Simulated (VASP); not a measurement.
# Al4Au in VASP: single point with PBE

Aim: the single point of Al4Au with PBE.

All numbers are computed with VASP 6.6.1; they aren't measurements. Logs are shortened: lines on timing, memory, paths and dates and some standing lists are left out, and cuts for length are marked.

### Step 1. The cell of the first run

The cell holds a slab with vacuum, 20 atoms: a = 5.883 Å, b = 5.883 Å, c = 22.320 Å, α = 90.00°, β = 90.00°, γ = 90.00°.

### Step 2. Single point, PBE

INCAR reads:

```
SYSTEM = Al4Au
PREC = Accurate
ENCUT = 520
EDIFF = 1E-6
ISMEAR = -1
SIGMA = 0.05
LREAL = Auto
LASPH = .TRUE.
NELM = 60
ALGO = Normal
ISIF = 2
LWAVE = .FALSE.
LCHARG = .FALSE.
GGA = PE
NBANDS = 62
```

KPOINTS reads:

```
Automatic mesh
0
G
  6 6 1
  0 0 0
```

POSCAR reads:

```
Al4Au
1.0
    5.8831284195      0.0000000000      0.0000000000
    0.0000000000      5.8831284195      0.0000000000
    0.0000000000      0.0000000000     22.3200000000
Al Au
16 4
Direct
    0.0000000000      0.0000000000      0.6751866362
    0.5000000000      0.0000000000      0.6751866362
    0.0000000000      0.5000000000      0.6751866362
    0.5000000000      0.5000000000      0.6751866362
    0.2500000000      0.2500000000      0.5845683634
    0.7500000000      0.2500000000      0.5845683634
    0.2500000000      0.7500000000      0.5845683634
    0.7500000000      0.7500000000      0.5845683634
    0.2500000000      0.2500000000      0.4154316366
    0.7500000000      0.2500000000      0.4154316366
    0.2500000000      0.7500000000      0.4154316366
    0.7500000000      0.7500000000      0.4154316366
    0.0000000000      0.0000000000      0.3248133638
    0.5000000000      0.0000000000      0.3248133638
    0.0000000000      0.5000000000      0.3248133638
    0.5000000000      0.5000000000      0.3248133638
    0.0000000000      0.0000000000      0.5000000000
    0.5000000000      0.0000000000      0.5000000000
    0.0000000000      0.5000000000      0.5000000000
    0.5000000000      0.5000000000      0.5000000000
```

Potentials or basis: VASP PAW PBE potentials, release 64 (Al, Au).

Command:

```console
cat potpaw_PBE.64/Al/POTCAR potpaw_PBE.64/Au/POTCAR > POTCAR
mpirun -np 1 vasp_std > vasp.out
```

OUTCAR:

```text
SYSTEM = Al4Au
   PREC = Accurate
   ENCUT = 520
   EDIFF = 1E-6
   ISMEAR = -1
   LREAL = Auto
   LASPH = .TRUE.
   NELM = 60
   ISIF = 2
   GGA = PE

 ion  position               nearest neighbor table
   1  0.000  0.000  0.675-   5 2.90   6 2.90   7 2.90   8 2.90   2 2.94   3 2.94   3 2.94   2 2.94

   2  0.500  0.000  0.675-   5 2.90   6 2.90   7 2.90   8 2.90   1 2.94   4 2.94   4 2.94   1 2.94

   3  0.000  0.500  0.675-   5 2.90   6 2.90   7 2.90   8 2.90   1 2.94   4 2.94   1 2.94   4 2.94

   4  0.500  0.500  0.675-   5 2.90   6 2.90   7 2.90   8 2.90   2 2.94   3 2.94   2 2.94   3 2.94

   5  0.250  0.250  0.585-  17 2.81  18 2.81  19 2.81  20 2.81   1 2.90   2 2.90   3 2.90   4 2.90
                             6 2.94   7 2.94   7 2.94   6 2.94
   6  0.750  0.250  0.585-  17 2.81  18 2.81  19 2.81  20 2.81   1 2.90   2 2.90   3 2.90   4 2.90
                             5 2.94   8 2.94   8 2.94   5 2.94
   7  0.250  0.750  0.585-  17 2.81  18 2.81  19 2.81  20 2.81   1 2.90   2 2.90   3 2.90   4 2.90
                             5 2.94   8 2.94   5 2.94   8 2.94
   8  0.750  0.750  0.585-  17 2.81  18 2.81  19 2.81  20 2.81   1 2.90   2 2.90   3 2.90   4 2.90
                             6 2.94   7 2.94   6 2.94   7 2.94
   9  0.250  0.250  0.415-  17 2.81  18 2.81  19 2.81  20 2.81  13 2.90  14 2.90  15 2.90  16 2.90
                            10 2.94  11 2.94  11 2.94  10 2.94
  10  0.750  0.250  0.415-  17 2.81  18 2.81  19 2.81  20 2.81  13 2.90  14 2.90  15 2.90  16 2.90
                             9 2.94  12 2.94  12 2.94   9 2.94
  11  0.250  0.750  0.415-  17 2.81  18 2.81  19 2.81  20 2.81  13 2.90  14 2.90  15 2.90  16 2.90
                             9 2.94  12 2.94   9 2.94  12 2.94
  12  0.750  0.750  0.415-  17 2.81  18 2.81  19 2.81  20 2.81  13 2.90  14 2.90  15 2.90  16 2.90
                            10 2.94  11 2.94  10 2.94  11 2.94
  13  0.000  0.000  0.325-   9 2.90  10 2.90  11 2.90  12 2.90  14 2.94  15 2.94  15 2.94  14 2.94

  14  0.500  0.000  0.325-   9 2.90  10 2.90  11 2.90  12 2.90  13 2.94  16 2.94  16 2.94  13 2.94

  15  0.000  0.500  0.325-   9 2.90  10 2.90  11 2.90  12 2.90  13 2.94  16 2.94  13 2.94  16 2.94

  16  0.500  0.500  0.325-   9 2.90  10 2.90  11 2.90  12 2.90  14 2.94  15 2.94  14 2.94  15 2.94

  17  0.000  0.000  0.500-   5 2.81   6 2.81   7 2.81   8 2.81   9 2.81  10 2.81  11 2.81  12 2.81
                            18 2.94  19 2.94  19 2.94  18 2.94
  18  0.500  0.000  0.500-   5 2.81   6 2.81   7 2.81   8 2.81   9 2.81  10 2.81  11 2.81  12 2.81
                            17 2.94  20 2.94  20 2.94  17 2.94
  19  0.000  0.500  0.500-   5 2.81   6 2.81   7 2.81   8 2.81   9 2.81  10 2.81  11 2.81  12 2.81
                            17 2.94  20 2.94  17 2.94  20 2.94
  20  0.500  0.500  0.500-   5 2.81   6 2.81   7 2.81   8 2.81   9 2.81  10 2.81  11 2.81  12 2.81
                            18 2.94  19 2.94  18 2.94  19 2.94

  LATTYP: Found a simple tetragonal cell.
 ALAT       =     5.8831284195
 C/A-ratio  =     3.7938998452

  Lattice vectors:

 A1 = (   5.8831284195,   0.0000000000,   0.0000000000)
 A2 = (   0.0000000000,   5.8831284195,   0.0000000000)
 A3 = (   0.0000000000,   0.0000000000,  22.3200000000)

Analysis of symmetry for initial positions (statically):
=====================================================================
 Subroutine PRICEL returns following result:

  LATTYP: Found a simple tetragonal cell.
 ALAT       =     2.9415642098
 C/A-ratio  =     7.5877996904

  Lattice vectors:

 A1 = (   2.9415642098,   0.0000000000,   0.0000000000)
 A2 = (   0.0000000000,   2.9415642098,   0.0000000000)
 A3 = (   0.0000000000,   0.0000000000,  22.3200000000)

   4 primitive cells build up your supercell.

 Routine SETGRP: Setting up the symmetry group for a
 simple tetragonal supercell.

 Subroutine GETGRP returns: Found 16 space group operations
 (whereof 16 operations were pure point group operations)
 out of a pool of 16 trial point group operations.

The static configuration has the point symmetry D_4h.

Analysis of symmetry for dynamics (positions and initial velocities):
=====================================================================
 Subroutine PRICEL returns following result:

  LATTYP: Found a simple tetragonal cell.
 ALAT       =     2.9415642098
 C/A-ratio  =     7.5877996904

  Lattice vectors:

 A1 = (   2.9415642098,   0.0000000000,   0.0000000000)
 A2 = (   0.0000000000,   2.9415642098,   0.0000000000)
 A3 = (   0.0000000000,   0.0000000000,  22.3200000000)

   4 primitive cells build up your supercell.

 Routine SETGRP: Setting up the symmetry group for a
 simple tetragonal supercell.

 Subroutine GETGRP returns: Found 16 space group operations
 (whereof 16 operations were pure point group operations)
 out of a pool of 16 trial point group operations.

The dynamic configuration has the point symmetry D_4h.

 Subroutine INISYM returns: Found 16 space group operations
 (whereof 16 operations are pure point group operations),
 and found     4 'primitive' translations

----------------------------------------------------------------------------------------

                                     Primitive cell

  volume of cell :     193.1305

  direct lattice vectors                    reciprocal lattice vectors
     2.941564210  0.000000000  0.000000000     0.339955183  0.000000000  0.000000000
     0.000000000  2.941564210  0.000000000     0.000000000  0.339955183  0.000000000
     0.000000000  0.000000000 22.320000000     0.000000000  0.000000000  0.044802867

  length of vectors
     2.941564210  2.941564210 22.320000000     0.339955183  0.339955183  0.044802867

  position of ions in fractional coordinates (direct lattice)
     0.000000000  0.000000000  0.675186636
     0.500000000  0.500000000  0.584568363
     0.500000000  0.500000000  0.415431637
     0.000000000  0.000000000  0.324813364
     0.000000000  0.000000000  0.500000000

  ion indices of the primitive-cell ions
   primitive index   ion index
                 1           1
                 2           5
                 3           9
                 4          13
                 5          17

----------------------------------------------------------------------------------------

 KPOINTS: Automatic mesh

Automatic generation of k-mesh.
 Grid dimensions read from file:
 generate k-points for:    6    6    1

 Generating k-lattice:

  Cartesian coordinates                     Fractional coordinates (reciprocal lattice)
     0.028329599  0.000000000  0.000000000     0.166666667  0.000000000  0.000000000
     0.000000000  0.028329599  0.000000000     0.000000000  0.166666667  0.000000000
     0.000000000  0.000000000  0.044802867     0.000000000  0.000000000  1.000000000

  Length of vectors
     0.028329599  0.028329599  0.044802867

  Shift w.r.t. Gamma in fractional coordinates (k-lattice)
     0.000000000  0.000000000  0.000000000

 Subroutine IBZKPT returns following result:
 ===========================================

 Found     10 irreducible k-points:

 Following reciprocal coordinates:
            Coordinates               Weight
  0.000000  0.000000  0.000000      1.000000
  0.166667  0.000000  0.000000      4.000000
  0.333333  0.000000  0.000000      4.000000
  0.500000  0.000000  0.000000      2.000000
  0.166667  0.166667  0.000000      4.000000
  0.333333  0.166667  0.000000      8.000000
  0.500000  0.166667  0.000000      4.000000
  0.333333  0.333333  0.000000      4.000000
  0.500000  0.333333  0.000000      4.000000
  0.500000  0.500000  0.000000      1.000000
   k-points           NKPTS =     10   k-points in BZ     NKDIM =     10   number of bands    NBANDS=     62
   number of dos      NEDOS =    301   number of ions     NIONS =     20
   total plane-waves  NPLWV = 387072
   dimension x,y,z NGX =    48 NGY =   48 NGZ =  168
   dimension x,y,z NGXF=    96 NGYF=   96 NGZF=  336
   ions per type =              16   4
   NGX,Y,Z   is equivalent  to a cutoff of  13.56, 13.56, 12.51 a.u.
   NGXF,Y,Z  is equivalent  to a cutoff of  27.13, 27.13, 25.03 a.u.
 SYSTEM =  Al4Au
   PREC   = accura    normal or accurate (medium, high low for compatibility)
   ISTART =      0    job   : 0-new  1-cont  2-samecut
   ICHARG =      2    charge: 1-file 2-atom 10-const
   ISPIN  =      1    spin polarized calculation?
   LNONCOLLINEAR =      F non collinear calculations
   LSORBIT =      F    spin-orbit coupling
   LASPH  =      T    aspherical Exc in radial PAW
   ENCUT  =  520.0 eV  38.22 Ry    6.18 a.u.  10.94 10.94 41.50*2*pi/ulx,y,z
   NELM   =     60;   NELMIN=  2; NELMDL= -5     # of ELM steps
   EDIFF  = 0.1E-05   stopping-criterion for ELM
   LREAL  =      T    real-space projection
   EDIFFG = 0.1E-04   stopping-criterion for IOM
   NSW    =      0    number of steps for IOM
   IBRION =     -1    ionic relax: 0-MD 1-quasi-New 2-CG
   NFREE  =      0    steps in history (QN), initial steepest desc. (CG)
   ISIF   =      2    stress and relaxation
   ISYM   =      2    0-nonsym 1-usesym 2-fastsym
   POTIM  = 0.5000    time-step for ionic-motion
   TEBEG  =    0.0;   TEEND  =   0.0 temperature during run
   PSTRESS=    0.0 pullay stress
   NELECT =      92.0000    total number of electrons
   NUPDOWN=      -1.0000    fix difference up-down
   EMIN   =  10.00;   EMAX   =-10.00  energy-range for DOS
   EFERMI =   0.00;   METHOD = LEGACY
   ISMEAR =    -1;   SIGMA  =   0.05  broadening in eV -4-tet -1-fermi 0-gaus
   EFERMI_NEDOS =   21; number of points for ismear=-14 and -15
   IALGO  =     38    algorithm
   IMIX   =      4    mixing-type and parameters
     AMIX     =   0.40;   BMIX     =  1.00
     AMIX_MAG =   1.60;   BMIX_MAG =  1.00
  volume/ion in A,a.u.               =      38.63       260.66
  Fermi-wavevector in a.u.,A,eV,Ry     =   0.805441  1.522063  8.826582  0.648735
  Thomas-Fermi vector in A             =   1.913687
   LORBIT       =      0    0 simple, 1 ext, 2 COOP (PROOUT), +10 PAW based schemes
   GGA     = PE    functional components
   LHFCALC =     F    Hartree Fock is set to
   AEXX    =    0.0000 exact exchange contribution
   IVDW    =     0    specifies the selected vdW correction
   LEPSILON=     F    determine dielectric tensor
   LRPA    =     F    only Hartree local field effects (RPA)
 non-spin polarized calculation
  energy-cutoff  :      520.00
  volume of cell :      772.52
 maximum number of plane-waves:     20868
 NGX is ok and might be reduce to    48
   NGX = 21   NGY = 21   NGZ = 83

 number of electron      91.9999996 magnetization

 Free energy of the ion-electron system (eV)
  ---------------------------------------------------
  ext. energy  EPLUGINS =         0.00000000
  ---------------------------------------------------
  free energy    TOTEN  =       -70.45955224 eV

  energy without entropy =      -70.38249669  energy(sigma->0) =      -70.42102446

 E-fermi :   1.2043     XC(G=0):  -5.5545

 val. band max:        1.1777340902   @ k =   0.1667   0.1667   0.0000
 cond. band min:       1.2130755555   @ k =   0.5000   0.1667   0.0000
 fundamental gap:      0.0353414652
 Fermi energy:         1.2043113850

 k-point     1 :       0.0000    0.0000    0.0000
  band No.  band energies     occupation
      1      -9.5528      2.00000
      2      -8.2985      2.00000
      3      -7.0074      2.00000
      4      -6.2979      2.00000
      5      -6.2979      2.00000
      6      -6.2639      2.00000
[... 599 lines left out ...]
     57       3.1113      0.00000
     58       3.1113      0.00000
 [bands above 58 left out]

------------------------ aborting loop because EDIFF is reached ----------------------------------------

  FORCE on cell =-STRESS in cart. coord.  units (eV):
  Direction    XX          YY          ZZ          XY          YZ          ZX
  --------------------------------------------------------------------------------------
  -------------------------------------------------------------------------------------
  Total       -8.5257168     -8.5257168     -0.1715412      0.0000000      0.0000000     -0.0000000
  in kB      -17.6819695    -17.6819695     -0.3557690      0.0000000      0.0000000     -0.0000000
  external PRESSURE =     -11.9065693 kB  Pullay stress =       0.0000000 kB

 VOLUME and BASIS-vectors are now :
 -----------------------------------------------------------------------------
  energy-cutoff  :      520.00
  volume of cell :      772.52
      direct lattice vectors                 reciprocal lattice vectors
     5.883128420  0.000000000  0.000000000     0.169977592  0.000000000  0.000000000
     0.000000000  5.883128420  0.000000000     0.000000000  0.169977592  0.000000000
     0.000000000  0.000000000 22.320000000     0.000000000  0.000000000  0.044802867

 POSITION                                       TOTAL-FORCE (eV/Angst)
 -----------------------------------------------------------------------------------
      0.00000      0.00000     15.07017         0.000000     -0.000000      0.002327
      2.94156      0.00000     15.07017        -0.000000     -0.000000      0.002327
      0.00000      2.94156     15.07017        -0.000000      0.000000      0.002327
      2.94156      2.94156     15.07017         0.000000      0.000000      0.002327
      1.47078      1.47078     13.04757        -0.000000     -0.000000     -0.018899
      4.41235      1.47078     13.04757         0.000000     -0.000000     -0.018899
[... 12 lines left out ...]
      0.00000      2.94156     11.16000         0.000000      0.000000      0.000000
      2.94156      2.94156     11.16000        -0.000000      0.000000      0.000000
 -----------------------------------------------------------------------------------
    total drift:                                0.000000      0.000000     -0.000000

  FREE ENERGIE OF THE ION-ELECTRON SYSTEM (eV)
  ---------------------------------------------------
  free  energy   TOTEN  =       -70.4595522396 eV

  energy  without entropy=      -70.3824966887  energy(sigma->0) =      -70.42102446
```

Run time: 17 min. Hardware: 1 thread of AMD EPYC 7R43 (Zen 3), shared host; peak memory 0.84 GiB.

What came out:

```
Free energy            : -70.4596 eV
Largest force          : 0.019 eV/Å
Band gap on the k mesh : zero (bands 46 and 47 overlap by 0.90 eV)
```

Forces on the atoms (eV/Å):
```
Al   0.000  0.000  0.002
Al   0.000  0.000  0.002
Al   0.000  0.000  0.002
Al   0.000  0.000  0.002
Al   0.000  0.000 -0.019
Al   0.000  0.000 -0.019
Al   0.000  0.000 -0.019
Al   0.000  0.000 -0.019
Al   0.000  0.000  0.019
Al   0.000  0.000  0.019
Al   0.000  0.000  0.019
Al   0.000  0.000  0.019
Al   0.000  0.000 -0.002
Al   0.000  0.000 -0.002
Al   0.000  0.000 -0.002
Al   0.000  0.000 -0.002
Au   0.000  0.000  0.000
Au   0.000  0.000  0.000
Au   0.000  0.000  0.000
Au   0.000  0.000  0.000
```

Levels at points of the mesh, in eV from the Fermi level:
| k point | band 43 | band 44 | band 45 | band 46 | band 47 | band 48 | band 49 | band 50 |
| --- | --- | --- | --- | --- | --- | --- | --- | --- |
| (0.00, 0.00, 0.00) | -1.21 | -1.21 | -0.61 | -0.48 | -0.27 | -0.10 | 0.23 | 0.23 |
| (0.50, 0.00, 0.00) | -0.31 | -0.31 | -0.30 | -0.30 | -0.20 | -0.20 | 0.49 | 0.49 |
| (0.50, 0.50, 0.00) | 0.17 | 0.17 | 0.63 | 0.63 | 0.63 | 0.63 | 1.08 | 1.08 |

Caveat: spin-orbit coupling is left out, which moves the levels of the heavy elements.
